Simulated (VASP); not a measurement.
# A VASP 6.6.1 single-point calculation on SrZrO₃

INCAR

```
NSW = 0
LASPH = .TRUE.
ISYM = -1
ISMEAR = -1
LWAVE = .FALSE.
NBANDS = 28
EDIFF = 1E-7
ISIF = 2
NELM = 120
METAGGA = RTPSS
BMIX = 0.0001
AMIX = 0.2
PREC = Accurate
IBRION = -1
ENCUT = 520
LREAL = .FALSE.
SIGMA = 0.02
LCHARG = .FALSE.
```

KPOINTS

```
KPOINTS created by Atomic Simulation Environment
0
Gamma
4 4 4
0 0 0
```

POSCAR

```
Sr Zr O
 1.0000000000000000
     4.0232375669999998    0.0000000000000000    0.0000000000000000
     0.0000000000000000    4.0232375669999998    0.0000000000000000
     0.0000000000000000    0.0000000000000000    4.2098826088000001
 Sr  Zr  O
   1   1   3
Cartesian
  0.0000000000000000  0.0000000000000000  0.0000000000000000
  2.0116187834999995  2.0116187834999995  2.1049413043999992
  2.0116187834999995  2.0116187834999995  0.0000000000000000
  2.0116187834999995  0.0000000000000000  2.1049413043999992
  0.0000000000000000  2.0116187834999995  2.1049413043999992
```

The recommended PBE PAW datasets give the neutral cell 40 valence electrons.

Command

```
mpirun -np 1 vasp_std
```

OSZICAR

```
N       E                     dE             d eps       ncg     rms          rms(c)
DAV:   1     0.439359037104E+03    0.43936E+03   -0.22343E+04  3584   0.150E+03
DAV:   2     0.101763233624E+03   -0.33760E+03   -0.32329E+03  4496   0.424E+02
DAV:   3     0.762022342709E+02   -0.25561E+02   -0.25120E+02  4868   0.119E+02
DAV:   4     0.753957839471E+02   -0.80645E+00   -0.80473E+00  5500   0.192E+01
DAV:   5     0.753846561750E+02   -0.11128E-01   -0.11122E-01  4568   0.209E+00    0.118E+02
DAV:   6    -0.303709160341E+02   -0.10576E+03   -0.45812E+02  3588   0.206E+02    0.253E+01
DAV:   7    -0.261106241836E+02    0.42603E+01   -0.16056E+01  5640   0.332E+01    0.157E+01
DAV:   8    -0.252094682704E+02    0.90116E+00   -0.69640E+00  4080   0.139E+01    0.803E+00
DAV:   9    -0.253210881710E+02   -0.11162E+00   -0.61025E-01  5268   0.504E+00    0.557E+00
DAV:  10    -0.253392590024E+02   -0.18171E-01   -0.24679E-01  5556   0.341E+00    0.149E+00
DAV:  11    -0.253314129910E+02    0.78460E-02   -0.20386E-02  4432   0.116E+00    0.104E+00
DAV:  12    -0.253273699944E+02    0.40430E-02   -0.22051E-02  5408   0.931E-01    0.310E-01
DAV:  13    -0.253277919563E+02   -0.42196E-03   -0.24434E-03  4720   0.342E-01    0.197E-01
DAV:  14    -0.253276792230E+02    0.11273E-03   -0.69864E-04  4660   0.168E-01    0.623E-02
DAV:  15    -0.253276809113E+02   -0.16883E-05   -0.11578E-04  4936   0.735E-02    0.209E-02
DAV:  16    -0.253276851132E+02   -0.42020E-05   -0.15090E-05  5512   0.226E-02    0.129E-02
DAV:  17    -0.253276856808E+02   -0.56755E-06   -0.31569E-06  6020   0.114E-02    0.725E-03
DAV:  18    -0.253276873661E+02   -0.16854E-05   -0.20273E-06  5424   0.849E-03    0.335E-03
DAV:  19    -0.253276873602E+02    0.58831E-08   -0.11375E-07  3536   0.231E-03
   1 F= -.25327687E+02 E0= -.25327687E+02  d E =-.835483E-12
```

From OUTCAR

```
k-points           NKPTS =     64   k-points in BZ     NKDIM =     64   number of bands    NBANDS=     28

   NELECT =      40.0000    total number of electrons

   dimension x,y,z NGX =    30 NGY =   30 NGZ =   32
   dimension x,y,z NGXF=    60 NGYF=   60 NGZF=   64

  energy-cutoff  :      520.00
  volume of cell :       68.14
      direct lattice vectors                 reciprocal lattice vectors
     4.023237567  0.000000000  0.000000000     0.248556041  0.000000000  0.000000000
     0.000000000  4.023237567  0.000000000     0.000000000  0.248556041  0.000000000
     0.000000000  0.000000000  4.209882609     0.000000000  0.000000000  0.237536315

 k-points in reciprocal lattice and weights: KPOINTS created by Atomic Simulation Env
   0.00000000  0.00000000  0.00000000       0.016
   0.25000000  0.00000000  0.00000000       0.016
   0.50000000  0.00000000  0.00000000       0.016
  -0.25000000  0.00000000  0.00000000       0.016
   0.00000000  0.25000000  0.00000000       0.016
   0.25000000  0.25000000  0.00000000       0.016
   0.50000000  0.25000000  0.00000000       0.016
  -0.25000000  0.25000000  0.00000000       0.016
   ...

 E-fermi :   4.5286

 k-point     1 :       0.0000    0.0000    0.0000
  band No.  band energies     occupation
      1     -43.1558      2.00000
      2     -29.7438      2.00000
      3     -21.1748      2.00000
      4     -21.1748      2.00000
      5     -21.1020      2.00000
      6     -13.4356      2.00000
      7     -13.1231      2.00000
      8     -12.8716      2.00000
      9     -11.4878      2.00000
     10     -11.4427      2.00000
     11     -11.4427      2.00000
     12       1.9360      2.00000
     13       2.2355      2.00000
     14       2.2355      2.00000
     15       2.7845      2.00000
     16       2.9419      2.00000
     17       2.9419      2.00000
     18       3.6494      2.00000
     19       3.8225      2.00000
     20       3.8225      2.00000
     21       7.4435      0.00000
     22       7.4435      0.00000
     23       7.6511      0.00000
     24       8.8603      0.00000
     25       8.8694      0.00000
     26       9.2352      0.00000
     27      12.2670      0.00000
     28      12.6383      0.00000

 k-point     2 :       0.2500    0.0000    0.0000
  band No.  band energies     occupation
      1     -43.1523      2.00000
      2     -29.7377      2.00000
      3     -21.4177      2.00000
      4     -21.1684      2.00000
      5     -21.0953      2.00000
      6     -13.4933      2.00000
      7     -12.9299      2.00000
      8     -12.4578      2.00000
      9     -11.4781      2.00000
     10     -11.4310      2.00000
     11     -11.2084      2.00000
     12       1.3639      2.00000
     13       1.7737      2.00000
     14       1.9820      2.00000
     15       2.2380      2.00000
     16       2.2949      2.00000
     17       2.4584      2.00000
     18       2.5204      2.00000
     19       3.5455      2.00000
     20       3.7331      2.00000
     21       7.6833      0.00000
     22       8.8597      0.00000
     23       9.0242      0.00000
     24       9.7313      0.00000
     25      10.0796      0.00000
     26      10.1649      0.00000
     27      12.0568      0.00000
     28      12.4131      0.00000

 ...

  Total        6.5573774      6.5573838      0.5576869     -0.0000005     -0.0000002      0.0000005
  in kB      154.1769387    154.1770891     13.1123235     -0.0000110     -0.0000038      0.0000117
  external PRESSURE =     107.1554504 kB  Pullay stress =       0.0000000 kB

 POSITION                                       TOTAL-FORCE (eV/Angst)
 -----------------------------------------------------------------------------------
      0.00000      0.00000      0.00000        -0.000001      0.000000     -0.000000
      2.01162      2.01162      2.10494         0.000000     -0.000001     -0.000000
      2.01162      2.01162      0.00000         0.000001      0.000000      0.000001
      2.01162      0.00000      2.10494        -0.000001      0.000000      0.000001
      0.00000      2.01162      2.10494         0.000000      0.000001     -0.000001
 -----------------------------------------------------------------------------------
    total drift:                               -0.000003     -0.000001      0.000003

  FREE ENERGIE OF THE ION-ELECTRON SYSTEM (eV)
  ---------------------------------------------------
  free  energy   TOTEN  =       -25.3276873602 eV

  energy  without entropy=      -25.3276873602  energy(sigma->0) =      -25.32768736
```

It converged. Results: gap between bands v and c on the k mesh 3.40 eV; least direct gap on the k mesh 3.62 eV; pressure 10.7 GPa. Band v is the last that the valence electrons fill when counted band by band, and c is the next.

On sound settings PBE gives a gap of 3.33 eV on its mesh and a pressure of 12.2 GPa for the intended cell.

The run took about 6 min on one core of a shared host (Intel Xeon Platinum 8488C) and held 0.25 GiB at most.
